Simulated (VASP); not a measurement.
# InGaO (R3m) in VASP: settings compared

The runs below take InGaO through relaxation of cell and atoms, single point, with PBE, r2SCAN.

All numbers are computed with VASP 6.6.1; they aren't measurements. Logs are shortened: lines on timing, memory, paths and dates and some standing lists are left out, and cuts for length are marked.

**1. The structure**

Symmetry: R3m, No. 160, trigonal system. The conventional cell has a = 3.188 Å, b = 3.188 Å, c = 18.489 Å, α = 90.00°, β = 90.00°, γ = 120.00°. In (site symmetry 3m) is surrounded by 3 O at 3.06 Å and 6 In at 3.19 Å and 3 Ga at 3.41 Å. Around Ga (site symmetry 3m) lie 3 O at 2.03 Å. O (site symmetry 3m) has 3 Ga at 2.03 Å as nearest neighbours.

The cell was built by a generator and needn't be a form met in nature.

**2. Relaxation of cell and atoms, PBE**

Contents of INCAR:

```
PREC = Accurate
ENCUT = 520
EDIFF = 1E-6
ISMEAR = 0
SIGMA = 0.1
LREAL = False
LASPH = True
NELM = 120
ALGO = Normal
ISIF = 3
LWAVE = False
LCHARG = False
GGA = PE
IBRION = 2
NSW = 90
EDIFFG = -0.01
KPAR = 4
```

Contents of KPOINTS:

```
Automatic mesh
0
Gamma
  12 12 12
```

Contents of POSCAR:

```
InGaO
1.0
    1.5942405500      0.9204352100      6.1630000100
   -1.5942405500      0.9204352100      6.1630000100
    0.0000000000     -1.8408704300      6.1630000100
In Ga O
1 1 1
Direct
    0.7768266100      0.7768266100      0.7768266100
    0.2651710300      0.2651710300      0.2651710300
    0.9781895800      0.9781895800      0.9781895800
```

Potentials or basis: VASP PAW PBE potentials, release 64 (In_d, Ga_d, O).

Run with:

```console
cat potpaw_PBE.64/In_d/POTCAR potpaw_PBE.64/Ga_d/POTCAR potpaw_PBE.64/O/POTCAR > POTCAR
mpirun -np 4 vasp_std > vasp.out
```

OUTCAR:

```text
PREC = Accurate
   ENCUT = 520
   EDIFF = 1E-6
   ISMEAR = 0
   LREAL = False
   LASPH = True
   NELM = 120
   ISIF = 3
   GGA = PE
   IBRION = 2
   NSW = 90
   EDIFFG = -0.01

 ion  position               nearest neighbor table
   1  0.777  0.777  0.777-   2 3.41   2 3.41   2 3.41
   2  0.265  0.265  0.265-   3 2.03   3 2.03   3 2.03   1 3.41   1 3.41   1 3.41
   3  0.978  0.978  0.978-   2 2.03   2 2.03   2 2.03

  LATTYP: Found a trigonal (rhomboedric) cell.
 ALAT       =     6.4320582266
 COS(alpha) =     0.8771322896

  Lattice vectors:

 A1 = (   1.5942405500,   0.9204352100,   6.1630000100)
 A2 = (  -1.5942405500,   0.9204352100,   6.1630000100)
 A3 = (   0.0000000000,  -1.8408704300,   6.1630000100)

Analysis of symmetry for initial positions (statically):
=====================================================================
 Subroutine PRICEL returns:
 Original cell was already a primitive cell.

 Routine SETGRP: Setting up the symmetry group for a
 trigonal (rhombohedral) supercell.

 Subroutine GETGRP returns: Found  6 space group operations
 (whereof  6 operations were pure point group operations)
 out of a pool of 12 trial point group operations.

The static configuration has the point symmetry C_3v.

Analysis of symmetry for dynamics (positions and initial velocities):
=====================================================================
 Subroutine PRICEL returns:
 Original cell was already a primitive cell.

 Routine SETGRP: Setting up the symmetry group for a
 trigonal (rhombohedral) supercell.

 Subroutine GETGRP returns: Found  6 space group operations
 (whereof  6 operations were pure point group operations)
 out of a pool of 12 trial point group operations.

The dynamic configuration has the point symmetry C_3v.

 Subroutine INISYM returns: Found  6 space group operations
 (whereof  6 operations are pure point group operations),
 and found     1 'primitive' translations

----------------------------------------------------------------------------------------

                                     Primitive cell

  volume of cell :      54.2613

  direct lattice vectors                    reciprocal lattice vectors
     1.594240550  0.920435210  6.163000010     0.313628956  0.181073762  0.054086213
    -1.594240550  0.920435210  6.163000010    -0.313628956  0.181073762  0.054086213
     0.000000000 -1.840870430  6.163000010     0.000000000 -0.362147524  0.054086213

  length of vectors
     6.432058227  6.432058227  6.432058229     0.366164100  0.366164100  0.366164099

  position of ions in fractional coordinates (direct lattice)
     0.776826610  0.776826610  0.776826610
     0.265171030  0.265171030  0.265171030
[... 100 lines left out ...]
  volume/ion in A,a.u.               =      18.09       122.06
  Fermi-wavevector in a.u.,A,eV,Ry     =   1.372866  2.594340 25.643712  1.884760
  Thomas-Fermi vector in A             =   2.498434
   LORBIT       =      0    0 simple, 1 ext, 2 COOP (PROOUT), +10 PAW based schemes
   GGA     = PE    functional components
   LHFCALC =     F    Hartree Fock is set to
   AEXX    =    0.0000 exact exchange contribution
   IVDW    =     0    specifies the selected vdW correction
   LEPSILON=     F    determine dielectric tensor
   LRPA    =     F    only Hartree local field effects (RPA)
 conjugate gradient relaxation of ions
 non-spin polarized calculation
 Gauss-broadening in eV      SIGMA  =   0.10
  energy-cutoff  :      520.00
  volume of cell :       54.26
 maximum number of plane-waves:      1478
   NGX = 23   NGY = 23   NGZ = 23

--------------------------------------- Ionic step        1  -------------------------------------------

 number of electron      31.9999999 magnetization

 Free energy of the ion-electron system (eV)
  ---------------------------------------------------
  ext. energy  EPLUGINS =         0.00000000
  ---------------------------------------------------
  free energy    TOTEN  =       -12.61519839 eV

  energy without entropy =      -12.61298696  energy(sigma->0) =      -12.61409267

------------------------ aborting loop because EDIFF is reached ----------------------------------------

  FORCE on cell =-STRESS in cart. coord.  units (eV):
  Direction    XX          YY          ZZ          XY          YZ          ZX
  --------------------------------------------------------------------------------------
  -------------------------------------------------------------------------------------
  Total       -0.3559985     -0.3559985      0.2628267      0.0000000     -0.0000000      0.0000000
  in kB      -10.5115854    -10.5115855      7.7604969      0.0000000     -0.0000000      0.0000000
  external PRESSURE =      -4.4208913 kB  Pullay stress =       0.0000000 kB
[... 92 lines left out ...]
  FREE ENERGIE OF THE ION-ELECTRON SYSTEM (eV)
  ---------------------------------------------------
  free  energy   TOTEN  =       -12.6499645813 eV

  energy  without entropy=      -12.6481280212  energy(sigma->0) =      -12.64904630

 E-fermi :   5.2513     XC(G=0):  -9.9741

 val. band max:        5.2132574008   @ k =   0.5000   0.2500   0.0000
 cond. band min:       5.2583625671   @ k =  -0.4167   0.3333   0.0833
 fundamental gap:      0.0451051663
 Fermi energy:         5.2513152398

 k-point     1 :       0.0000    0.0000    0.0000
  band No.  band energies     occupation
      1     -14.3117      2.00000
      2      -9.8252      2.00000
      3      -9.8252      2.00000
      4      -9.6565      2.00000
      5      -9.6293      2.00000
      6      -9.6293      2.00000
[... 541 lines left out ...]
     19       8.5747      0.00000
     20      10.1299      0.00000

 [... further k-points ...]

[... ionic steps 4 to 14 ...]

--------------------------------------- Ionic step       15  -------------------------------------------

 number of electron      32.0000001 magnetization

------------------------ aborting loop because EDIFF is reached ----------------------------------------
[... 69 lines left out ...]
--------------------------------------- Ionic step       17  -------------------------------------------

 number of electron      32.0000001 magnetization

 Free energy of the ion-electron system (eV)
  ---------------------------------------------------
  ext. energy  EPLUGINS =         0.00000000
  ---------------------------------------------------
  free energy    TOTEN  =       -12.70924219 eV

  energy without entropy =      -12.70740392  energy(sigma->0) =      -12.70832306

 E-fermi :   5.4657     XC(G=0): -10.0660

 val. band max:        5.4284360176   @ k =   0.5000   0.2500   0.0000
 cond. band min:       5.4780514345   @ k =  -0.4167   0.3333   0.0833
 fundamental gap:      0.0496154169
 Fermi energy:         5.4656850479

 k-point     1 :       0.0000    0.0000    0.0000
  band No.  band energies     occupation
      1     -14.2873      2.00000
      2      -9.6870      2.00000
      3      -9.6870      2.00000
      4      -9.5033      2.00000
      5      -9.4771      2.00000
      6      -9.4771      2.00000
[... 573 lines left out ...]
  FREE ENERGIE OF THE ION-ELECTRON SYSTEM (eV)
  ---------------------------------------------------
  free  energy   TOTEN  =       -12.7092421933 eV

  energy  without entropy=      -12.7074039171  energy(sigma->0) =      -12.70832306

 reached required accuracy - stopping structural energy minimisation
```

OSZICAR:

```text
N       E                     dE             d eps       ncg     rms          rms(c)
DAV:   1     0.240641816612E+03    0.24064E+03   -0.15911E+04  7584   0.252E+03
[... 153 lines left out ...]
DAV:   1    -0.127098411680E+02   -0.64446E-03   -0.25952E-02 10272   0.222E+00    0.162E-01
DAV:   2    -0.127093418622E+02    0.49931E-03   -0.16359E-03 10236   0.671E-01    0.606E-02
DAV:   3    -0.127092594471E+02    0.82415E-04   -0.25148E-04  9228   0.286E-01    0.220E-02
DAV:   4    -0.127092455954E+02    0.13852E-04   -0.37624E-05 11984   0.672E-02    0.138E-02
DAV:   5    -0.127092436074E+02    0.19880E-05   -0.25861E-06  7040   0.208E-02    0.874E-03
DAV:   6    -0.127092420704E+02    0.15370E-05   -0.86897E-07  4644   0.138E-02    0.105E-03
DAV:   7    -0.127092421933E+02   -0.12288E-06   -0.15124E-07  3804   0.673E-03
  17 F= -.12709242E+02 E0= -.12708323E+02  d E =-.436004E-05
```

CONTCAR:

```text
InGaO
   1.00000000000000
     1.5771529476489532    0.9105696778805940    6.6083340797847390
    -1.5771529476489532    0.9105696778805940    6.6083340797847390
     0.0000000000000000   -1.8211393663804429    6.6083340798923036
  In              Ga              O
     1     1     1
Direct
     0.7927463474017601    0.7927463474017601    0.7927463474026422
     0.2604270007935593    0.2604270007935593    0.2604270007929892
     0.9670138718046772    0.9670138718046772    0.9670138718043656

  0.00000000E+00  0.00000000E+00  0.00000000E+00
  0.00000000E+00  0.00000000E+00  0.00000000E+00
  0.00000000E+00  0.00000000E+00  0.00000000E+00
```

It took 13 min on 4 MPI ranks of Intel Xeon 6975P-C (Granite Rapids), shared host; peak memory 0.54 GiB.

Results:

- Free energy: -12.7092 eV
- Relaxed volume: 18.98 Å³/atom
- Relaxed cell: a = 6.855 Å, b = 6.855 Å, c = 6.855 Å, α = 26.60°, β = 26.60°, γ = 26.60°
- Space group after relaxing (to 0.05 Å): R3m (No. 160)
- Energy gained by relaxing: 31.3 meV/atom
- Ionic steps: 17
- Pressure after relaxing: 0.0 GPa
- Largest force after relaxing: 0.005 eV/Å
- Band gap on the k mesh: none (metal or under the smearing width)

Forces on the atoms (eV/Å):
```
In   0.000  0.000  0.004
Ga   0.000  0.000  0.001
O    0.000  0.000 -0.005
```

The path:
```csv
step,energy change (eV),largest force (eV/Å),pressure (GPa),volume (Å³)
1,0.0000,0.4123,-0.44,54.26
2,-0.0163,0.3598,-0.25,53.87
3,-0.0348,0.3260,0.59,52.94
4,-0.0503,0.2891,0.42,53.39
5,-0.0803,0.1213,0.06,54.75
6,-0.0532,0.3825,0.69,57.54
7,-0.0850,0.0107,0.12,55.50
8,-0.0926,0.0507,0.19,56.30
9,-0.0935,0.0858,0.29,56.73
10,-0.0901,0.2023,-1.05,57.94
11,-0.0939,0.0237,-0.03,57.03
12,-0.0939,0.0214,-0.11,57.04
13,-0.0939,0.0249,-0.04,57.03
14,-0.0940,0.0104,-0.02,56.96
15,-0.0940,0.0105,-0.04,56.96
16,-0.0940,0.0149,0.12,56.86
17,-0.0940,0.0048,0.03,56.94
```

Final structure:
```
In Ga O
1.0
     1.57715    0.91057    6.60833
    -1.57715    0.91057    6.60833
     0.00000   -1.82114    6.60833
In Ga O
1 1 1
Cartesian
  0.0000 0.0000 15.7162
  0.0000 0.0000 5.1630
  0.0000 0.0000 19.1711
```

Levels at points of the mesh, in eV from the Fermi level:
```csv
k point,band 12,band 13,band 14,band 15,band 16,band 17,band 18,band 19,band 20
"(0.00, 0.00, 0.00)",-8.64,-6.24,-3.42,-3.42,-1.20,0.04,6.34,9.20,9.20
"(0.50, 0.00, 0.00)",-7.83,-4.48,-4.35,-3.01,-2.40,1.06,1.83,4.23,6.37
"(0.50, 0.50, 0.00)",-7.81,-4.63,-4.36,-2.75,-2.39,0.41,2.26,4.65,6.49
"(0.50, 0.50, 0.50)",-8.90,-5.31,-3.42,-3.42,-2.90,1.76,4.53,9.27,9.27
```

**3. Relaxation of cell and atoms, PBE**

This run uses another cell than the first one, of 18.98 Å³/atom, 1.049 times its volume.

Changes to INCAR since step 2:

```diff
@@ -2,3 +2,3 @@
 ENCUT = 520
-EDIFF = 1E-6
+EDIFF = 1E-7
 ISMEAR = 0
@@ -14,4 +14,5 @@
 IBRION = 2
-NSW = 90
-EDIFFG = -0.01
+NSW = 60
+EDIFFG = -0.005
+POTIM = 0.3
 KPAR = 4
```

KPOINTS is that of step 2.

Contents of POSCAR:

```
InGaO                                   
1.0
    1.5771529476      0.9105696779      6.6083340798
   -1.5771529476      0.9105696779      6.6083340798
    0.0000000000     -1.8211393664      6.6083340799
  In              Ga              O             
     1     1     1
Direct
     0.7927463474017601    0.7927463474017601    0.7927463474026422
     0.2604270007935593    0.2604270007935593    0.2604270007929892
     0.9670138718046772    0.9670138718046772    0.9670138718043656
```

Potentials or basis: VASP PAW PBE potentials, release 64 (In_d, Ga_d, O).

Run with:

```console
cat potpaw_PBE.64/In_d/POTCAR potpaw_PBE.64/Ga_d/POTCAR potpaw_PBE.64/O/POTCAR > POTCAR
mpirun -np 4 vasp_std > vasp.out
```

Wall time 20 min (4 MPI ranks of Intel Xeon 6975P-C (Granite Rapids), shared host); peak memory 0.61 GiB.

Results (log left out):

| Item | Value |
| --- | --- |
| Free energy | -12.7130 eV |
| Relaxed volume | 19.23 Å³/atom |
| Relaxed cell | a = 6.940 Å, b = 6.940 Å, c = 6.940 Å, α = 26.27°, β = 26.27°, γ = 26.27° |
| Space group after relaxing (to 0.05 Å) | R3m (No. 160) |
| Energy gained by relaxing | 0.2 meV/atom |
| Ionic steps | 14 |
| Pressure after relaxing | 0.0 GPa |
| Band gap on the k mesh | none (metal or under the smearing width) |

The path:
```csv
step,energy change (eV),largest force (eV/Å),pressure (GPa),volume (Å³)
1,0.0000,0.0045,0.09,56.94
2,-0.0001,0.0104,0.05,56.99
3,-0.0001,0.0183,-0.01,57.07
4,-0.0001,0.0341,-0.13,57.21
5,-0.0001,0.0264,-0.07,57.14
6,-0.0002,0.0207,-0.04,57.15
7,-0.0002,0.0228,0.02,57.17
8,-0.0002,0.0218,0.02,57.19
9,-0.0003,0.0188,0.02,57.25
10,-0.0005,0.0131,0.02,57.37
11,-0.0006,0.0105,0.01,57.61
12,-0.0006,0.0112,0.01,57.66
13,-0.0006,0.0169,0.02,57.73
14,-0.0006,0.0014,0.01,57.69
```

Final structure:
```yaml
crystal:
  lattice:
    - [1.57694, 0.91045, 6.69691]
    - [-1.57694, 0.91045, 6.69691]
    - [0.00000, -1.82090, 6.69691]
  atoms:
    - { symbol: In, position: [0.79416, 0.79416, 0.79416] }
    - { symbol: Ga, position: [0.26011, 0.26011, 0.26011] }
    - { symbol: O, position: [0.96591, 0.96591, 0.96591] }
```

Levels at points of the mesh, in eV from the Fermi level:
| k point | band 12 | band 13 | band 14 | band 15 | band 16 | band 17 | band 18 | band 19 | band 20 |
| --- | --- | --- | --- | --- | --- | --- | --- | --- | --- |
| (0.00, 0.00, 0.00) | -8.66 | -6.19 | -3.43 | -3.43 | -1.28 | 0.04 | 6.22 | 9.21 | 9.21 |
| (0.50, 0.00, 0.00) | -7.84 | -4.48 | -4.37 | -2.99 | -2.43 | 1.04 | 1.82 | 4.24 | 6.37 |
| (0.50, 0.50, 0.00) | -7.83 | -4.61 | -4.37 | -2.75 | -2.42 | 0.44 | 2.23 | 4.62 | 6.48 |
| (0.50, 0.50, 0.50) | -8.89 | -5.36 | -3.43 | -3.43 | -2.85 | 1.65 | 4.47 | 9.26 | 9.26 |

**4. Single point, r2SCAN**

This run uses another cell than the first one, of 19.23 Å³/atom, 1.063 times its volume.

Contents of INCAR:

```
SYSTEM = InGaO
  PREC = Accurate
  ENCUT = 520
  EDIFF = 1E-6
  ISMEAR = 0
  SIGMA = 0.1
  LREAL = .FALSE.
  LASPH = .TRUE.
  NELM = 150
  ALGO = Normal
  ISIF = 2
  LWAVE = .FALSE.
  LCHARG = .FALSE.
  METAGGA = R2SCAN
  LMIXTAU = .TRUE.
  KPAR = 4
```

Contents of KPOINTS:

```
Automatic mesh
0
G
  12 12 12
  0 0 0
```

Contents of POSCAR:

```
InGaO                                   
1.0
    1.5769442076      0.9104491617      6.6969115205
   -1.5769442076      0.9104491617      6.6969115205
    0.0000000000     -1.8208983342      6.6969115206
  In              Ga              O             
     1     1     1
Direct
     0.7941642122409565    0.7941642122409565    0.7941642122418393
     0.2601081997662897    0.2601081997662897    0.2601081997657156
     0.9659148079927505    0.9659148079927505    0.9659148079924419
```

Run with:

```console
cat potpaw_PBE.64/In_d/POTCAR potpaw_PBE.64/Ga_d/POTCAR potpaw_PBE.64/O/POTCAR > POTCAR
mpirun -np 4 vasp_std > vasp.out
```

Run time: 16 min. Hardware: 4 MPI ranks of Intel Xeon 6975P-C (Granite Rapids), shared host; peak memory 0.61 GiB.

The run converged. Its results:

```
Free energy            : -42.4816 eV
Pressure               : -3.2 GPa
Largest force          : 0.356 eV/Å
Band gap on the k mesh : none (metal or under the smearing width)
```

Forces on the atoms (eV/Å):
```
In   0.000  0.000  0.055
Ga   0.000  0.000  0.301
O    0.000  0.000 -0.356
```

Stress tensor (GPa, compression positive):
```
-3.80  0.00  0.00
 0.00 -3.80  0.00
 0.00  0.00 -2.08
```

Levels at points of the mesh, in eV from the Fermi level:
```csv
k point,band 12,band 13,band 14,band 15,band 16,band 17,band 18,band 19,band 20
"(0.00, 0.00, 0.00)",-9.05,-6.45,-3.69,-3.69,-1.40,0.26,6.67,9.71,9.71
"(0.50, 0.00, 0.00)",-8.10,-4.73,-4.64,-3.12,-2.51,1.12,2.00,4.61,6.73
"(0.50, 0.50, 0.00)",-8.08,-4.86,-4.64,-2.91,-2.48,0.52,2.41,5.02,6.85
"(0.50, 0.50, 0.50)",-9.28,-5.58,-3.69,-3.69,-3.00,1.95,4.80,9.77,9.77
```

Caveat: the PAW data sets were made with another functional, which shifts forces and pressure a little.
